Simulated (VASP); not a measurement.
# RbSrBr3 (Pm-3m) in VASP: notebook

Runs on RbSrBr3. Level: PBEsol. Tasks: single point, relaxation of cell and atoms.

Everything below comes from runs of VASP 6.6.1. Logs are shortened: lines on timing, memory, paths and dates and some standing lists are left out, and cuts for length are marked.

**1. The cell of the first run**

The structure is cubic, space group Pm-3m (No. 221). Conventional cell: a = 5.884 Å, b = 5.884 Å, c = 5.884 Å, α = 90.00°, β = 90.00°, γ = 90.00°. Within 5.5 Å of Rb (site symmetry m-3m) lie 12 Br at 4.16 Å and 8 Sr at 5.10 Å. Within 3.9 Å of Sr (site symmetry m-3m) lie 6 Br at 2.94 Å. Br (site symmetry 4/mmm) has 2 Sr at 2.94 Å within 3.9 Å.

**2. Single point, PBEsol**

File INCAR:

```
PREC     = Accurate       # precision mode
ENCUT    = 520            # plane-wave cutoff, eV
EDIFF    = 1E-7           # SCF threshold, eV
ISMEAR   = -1             # smearing method
SIGMA    = 0.03           # smearing width, eV
LREAL    = False          # projectors in reciprocal space
LASPH    = True           # aspherical terms in the spheres
NELM     = 100            # most SCF steps
ALGO     = Normal         # electronic algorithm
ISIF     = 2              # what is computed and relaxed
LWAVE    = False          # write WAVECAR
LCHARG   = True           # write CHGCAR
GGA      = PS             # functional
LELF     = True           # ELF
LVHAR    = True         
NBANDS   = 28             # bands
```

File KPOINTS:

```
regular mesh
0
Gamma
  4 4 4
```

File POSCAR:

```
RbSrBr3
1.0
    5.8839084755      0.0000000000      0.0000000000
    0.0000000000      5.8839084755      0.0000000000
    0.0000000000      0.0000000000      5.8839084755
Rb Sr Br
1 1 3
Direct
    0.0000000000      0.0000000000      0.0000000000
    0.5000000000      0.5000000000      0.5000000000
    0.5000000000      0.5000000000      0.0000000000
    0.5000000000      0.0000000000      0.5000000000
    0.0000000000      0.5000000000      0.5000000000
```

Potentials or basis: VASP PAW PBE potentials, release 64 (Rb_sv, Sr_sv, Br).

Started as:

```sh
> cat potpaw_PBE.64/Rb_sv/POTCAR potpaw_PBE.64/Sr_sv/POTCAR potpaw_PBE.64/Br/POTCAR > POTCAR
> mpirun -np 1 vasp_std > vasp.out
```

OUTCAR:

```text
PREC = Accurate
   ENCUT = 520
   EDIFF = 1E-7
   ISMEAR = -1
   LREAL = False
   LASPH = True
   NELM = 100
   ISIF = 2
   GGA = PS

 ion  position               nearest neighbor table
   1  0.000  0.000  0.000-   3 4.16   4 4.16   5 4.16   4 4.16   5 4.16   3 4.16   5 4.16   5 4.16
                             3 4.16   4 4.16   4 4.16   3 4.16   2 5.10   2 5.10   2 5.10   2 5.10
   2  0.500  0.500  0.500-   3 2.94   4 2.94   5 2.94   3 2.94   4 2.94   5 2.94   1 5.10   1 5.10
                             1 5.10   1 5.10   1 5.10   1 5.10   1 5.10   1 5.10
   3  0.500  0.500  0.000-   2 2.94   2 2.94   1 4.16   1 4.16   1 4.16   1 4.16
   4  0.500  0.000  0.500-   2 2.94   2 2.94   1 4.16   1 4.16   1 4.16   1 4.16
   5  0.000  0.500  0.500-   2 2.94   2 2.94   1 4.16   1 4.16   1 4.16   1 4.16

  LATTYP: Found a simple cubic cell.
 ALAT       =     5.8839084755

  Lattice vectors:

 A1 = (   5.8839084755,   0.0000000000,   0.0000000000)
 A2 = (   0.0000000000,   5.8839084755,   0.0000000000)
 A3 = (   0.0000000000,   0.0000000000,   5.8839084755)

Analysis of symmetry for initial positions (statically):
=====================================================================
 Subroutine PRICEL returns:
 Original cell was already a primitive cell.

 Routine SETGRP: Setting up the symmetry group for a
 simple cubic supercell.

 Subroutine GETGRP returns: Found 48 space group operations
 (whereof 48 operations were pure point group operations)
 out of a pool of 48 trial point group operations.

The static configuration has the point symmetry O_h .

Analysis of symmetry for dynamics (positions and initial velocities):
=====================================================================
 Subroutine PRICEL returns:
 Original cell was already a primitive cell.

 Routine SETGRP: Setting up the symmetry group for a
 simple cubic supercell.

 Subroutine GETGRP returns: Found 48 space group operations
 (whereof 48 operations were pure point group operations)
 out of a pool of 48 trial point group operations.

The dynamic configuration has the point symmetry O_h .

 Subroutine INISYM returns: Found 48 space group operations
 (whereof 48 operations are pure point group operations),
 and found     1 'primitive' translations

[... 84 lines left out ...]
   NELM   =    100;   NELMIN=  2; NELMDL= -5     # of ELM steps
   EDIFF  = 0.1E-06   stopping-criterion for ELM
   LREAL  =      F    real-space projection
   EDIFFG = 0.1E-05   stopping-criterion for IOM
   NSW    =      0    number of steps for IOM
   IBRION =     -1    ionic relax: 0-MD 1-quasi-New 2-CG
   NFREE  =      0    steps in history (QN), initial steepest desc. (CG)
   ISIF   =      2    stress and relaxation
   ISYM   =      2    0-nonsym 1-usesym 2-fastsym
   POTIM  = 0.5000    time-step for ionic-motion
   TEBEG  =    0.0;   TEEND  =   0.0 temperature during run
   PSTRESS=    0.0 pullay stress
   NELECT =      40.0000    total number of electrons
   NUPDOWN=      -1.0000    fix difference up-down
   EMIN   =  10.00;   EMAX   =-10.00  energy-range for DOS
   EFERMI =   0.00;   METHOD = LEGACY
   ISMEAR =    -1;   SIGMA  =   0.03  broadening in eV -4-tet -1-fermi 0-gaus
   EFERMI_NEDOS =   21; number of points for ismear=-14 and -15
   IALGO  =     38    algorithm
   IMIX   =      4    mixing-type and parameters
     AMIX     =   0.40;   BMIX     =  1.00
     AMIX_MAG =   1.60;   BMIX_MAG =  1.00
  volume/ion in A,a.u.               =      40.74       274.93
  Fermi-wavevector in a.u.,A,eV,Ry     =   0.951544  1.798158 12.319207  0.905436
  Thomas-Fermi vector in A             =   2.080024
   LORBIT       =      0    0 simple, 1 ext, 2 COOP (PROOUT), +10 PAW based schemes
   GGA     = PS    functional components
   LHFCALC =     F    Hartree Fock is set to
   AEXX    =    0.0000 exact exchange contribution
   IVDW    =     0    specifies the selected vdW correction
   LEPSILON=     F    determine dielectric tensor
   LRPA    =     F    only Hartree local field effects (RPA)
 non-spin polarized calculation
  energy-cutoff  :      520.00
  volume of cell :      203.70
 maximum number of plane-waves:      5520
 NGX is ok and might be reduce to    48
   NGX = 21   NGY = 21   NGZ = 21

 number of electron      40.0000005 magnetization

 Free energy of the ion-electron system (eV)
  ---------------------------------------------------
  ext. energy  EPLUGINS =         0.00000000
  ---------------------------------------------------
  free energy    TOTEN  =       -18.01739170 eV

  energy without entropy =      -18.01739170  energy(sigma->0) =      -18.01739170

 E-fermi :  -0.7285     XC(G=0):  -7.3623

 val. band max:       -1.3933142364   @ k =   0.5000   0.5000   0.5000
 cond. band min:       2.4706937217   @ k =   0.0000   0.0000   0.0000
 fundamental gap:      3.8640079581
 Fermi energy:        -0.7284889098

 k-point     1 :       0.0000    0.0000    0.0000
  band No.  band energies     occupation
      1     -34.1752      2.00000
      2     -26.8209      2.00000
      3     -16.3223      2.00000
      4     -16.3223      2.00000
      5     -16.3223      2.00000
      6     -14.2189      2.00000
[... 299 lines left out ...]
     27       6.2646      0.00000
     28       7.2134      0.00000

------------------------ aborting loop because EDIFF is reached ----------------------------------------

  FORCE on cell =-STRESS in cart. coord.  units (eV):
  Direction    XX          YY          ZZ          XY          YZ          ZX
  --------------------------------------------------------------------------------------
  -------------------------------------------------------------------------------------
  Total        0.1086123      0.1086123      0.1086123     -0.0000000      0.0000000     -0.0000000
  in kB        0.8542635      0.8542635      0.8542635     -0.0000000      0.0000000     -0.0000000
  external PRESSURE =       0.8542635 kB  Pullay stress =       0.0000000 kB

 VOLUME and BASIS-vectors are now :
 -----------------------------------------------------------------------------
  energy-cutoff  :      520.00
  volume of cell :      203.70
      direct lattice vectors                 reciprocal lattice vectors
     5.883908476  0.000000000  0.000000000     0.169955057  0.000000000  0.000000000
     0.000000000  5.883908476  0.000000000     0.000000000  0.169955057  0.000000000
     0.000000000  0.000000000  5.883908476     0.000000000  0.000000000  0.169955057

 POSITION                                       TOTAL-FORCE (eV/Angst)
 -----------------------------------------------------------------------------------
      0.00000      0.00000      0.00000         0.000000      0.000000      0.000000
      2.94195      2.94195      2.94195         0.000000      0.000000      0.000000
      2.94195      2.94195      0.00000         0.000000      0.000000      0.000000
      2.94195      0.00000      2.94195         0.000000      0.000000      0.000000
      0.00000      2.94195      2.94195         0.000000      0.000000      0.000000
 -----------------------------------------------------------------------------------
    total drift:                                0.000000     -0.000000     -0.000000

  FREE ENERGIE OF THE ION-ELECTRON SYSTEM (eV)
  ---------------------------------------------------
  free  energy   TOTEN  =       -18.0173917011 eV

  energy  without entropy=      -18.0173917010  energy(sigma->0) =      -18.01739170
```

stdout:

```text
POSCAR found type information on POSCAR RbSrBr
 POSCAR found :  3 types and       5 ions
 scaLAPACK will be used
 -----------------------------------------------------------------------------
|                                                                             |
|                                                                             |
|     You enforced a specific xc type in the INCAR file but a different       |
|     I HOPE YOU KNOW WHAT YOU ARE DOING!                                     |
|                                                                             |
 -----------------------------------------------------------------------------

 LDA part: xc-table for (Slater+PW92), standard interpolation
 POSCAR, INCAR and KPOINTS ok, starting setup
 FFT: planning ... GRIDC
 FFT: planning ... GRID_SOFT
 FFT: planning ... GRID
 WAVECAR not read
 entering main loop
```

Run time: 34 s. Hardware: 1 thread of AMD EPYC 9R45 (Zen 5), shared host; peak memory 0.31 GiB.

What came out:

```yaml
Free_energy: -18.0174 eV
Pressure: 0.1 GPa
Band_gap_on_the_k_mesh: 3.86 eV (least direct gap 4.09 eV)
```

Caveat: the PAW data sets were made with another functional, which shifts forces and pressure a little. A k mesh can miss the band edges.

**3. Relaxation of cell and atoms, PBEsol**

This run uses another cell than the first one, of 46.82 Å³/atom.

File INCAR:

```
SYSTEM = RbSrBr3
PREC = Accurate
ENCUT = 600
EDIFF = 1E-7
ISMEAR = -1
SIGMA = 0.03
LREAL = .FALSE.
LASPH = .TRUE.
NELM = 100
ALGO = Normal
ISIF = 3
LWAVE = .FALSE.
LCHARG = .FALSE.
GGA = PS
IBRION = 2
NSW = 100
EDIFFG = -0.01
```

File KPOINTS:

```
Automatic mesh
0
G
  4 4 4
  0 0 0
```

POSCAR, as its differences from that of step 2:

```diff
@@ -2,5 +2,5 @@
 1.0
-    5.8839084755      0.0000000000      0.0000000000
-    0.0000000000      5.8839084755      0.0000000000
-    0.0000000000      0.0000000000      5.8839084755
+    6.1632577800      0.0000000000      0.0000000000
+    0.0000000000      6.1632577800      0.0000000000
+    0.0000000000      0.0000000000      6.1632577800
 Rb Sr Br
```

Potentials or basis: VASP PAW PBE potentials, release 64 (Rb_sv, Sr_sv, Br).

Started as:

```sh
> cat potpaw_PBE.64/Rb_sv/POTCAR potpaw_PBE.64/Sr_sv/POTCAR potpaw_PBE.64/Br/POTCAR > POTCAR
> mpirun -np 1 vasp_std > vasp.out
```

It took 2 min on 1 thread of AMD EPYC 9R45 (Zen 5), shared host; peak memory 0.39 GiB.

Results (log left out):

```
Free energy                           : -18.0191 eV
Relaxed volume                        : 40.90 Å³/atom
Relaxed cell                          : a = 5.892 Å, b = 5.892 Å, c = 5.892 Å, α = 90.00°, β = 90.00°, γ = 90.00°
Space group after relaxing (to 0.1 Å) : Pm-3m (No. 221)
Energy gained by relaxing             : 38.6 meV/atom
Ionic steps                           : 4
Pressure after relaxing               : 0.0 GPa
Band gap on the k mesh                : 3.86 eV (least direct gap 4.09 eV)
```

Step by step:
```csv
step,energy change (eV),largest force (eV/Å),pressure (GPa),volume (Å³)
1,0.0000,0.0000,-1.84,234.12
2,-0.1575,0.0000,-0.92,216.33
3,-0.1925,0.0000,-0.09,205.65
4,-0.1928,0.0000,0.01,204.51
```

Final structure:
```
Rb Sr Br
1.0
     5.89166    0.00000    0.00000
     0.00000    5.89166    0.00000
     0.00000    0.00000    5.89166
Rb Sr Br
1 1 3
Direct
  0.00000 0.00000 0.00000
  0.50000 0.50000 0.50000
  0.50000 0.50000 0.00000
  0.50000 0.00000 0.50000
  0.00000 0.50000 0.50000
```

Levels at points of the mesh, in eV from the valence-band top:
```
           k point  band 18  band 19  band 20  band 21  band 22  band 23
(0.00, 0.00, 0.00)    -0.23    -0.23    -0.23     3.86     5.09     5.09
(0.50, 0.00, 0.00)    -0.61    -0.33    -0.33     5.30     5.63     5.64
(0.50, 0.50, 0.00)    -0.74    -0.74    -0.01     6.37     6.48     6.48
(0.50, 0.50, 0.50)     0.00     0.00     0.00     5.37     6.27     6.27
```

Caveat: the PAW data sets were made with another functional, which shifts forces and pressure a little. A k mesh can miss the band edges.
